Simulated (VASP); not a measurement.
Input:

```
WTe2
1.0
    3.56027     0.00000     0.00000
   -1.78014     3.08329     0.00000
    0.00000     0.00000    15.18228
Te W
4 2
Cartesian
  0.00000   2.05552  13.20066
  1.78014   1.02776   1.98161
  1.78014   1.02776   5.60952
  0.00000   2.05552   9.57275
  0.00000   2.05552   3.79557
  1.78014   1.02776  11.38671
```

Computed with PBE GGA with spin-orbit coupling, VASP's PBE PAW potentials (set 64) (plane waves; VASP). Numerical set-up: 400 eV cut-off, 6×6×1 Γ-centred mesh, Gaussian smearing of 0.050 eV, potentials Te W_sv.

Without a dispersion term in the relaxation, distances and binding between the weakly bound layers, chains or molecules are unreliable, and so is what depends on them.

**Question.** Estimate the energy per atom (σ→0).

**Answer.** 
```
Item                            Value
---------------------  --------------
energy per atom (σ→0)  -6.812 eV/atom
```

Total energies compare only between runs with the same potentials, cut-off and functional.

The structure comes from a computed database's Te2W entry (P6_3/mmc); how it stands against other phases isn't given here. It was relaxed first.
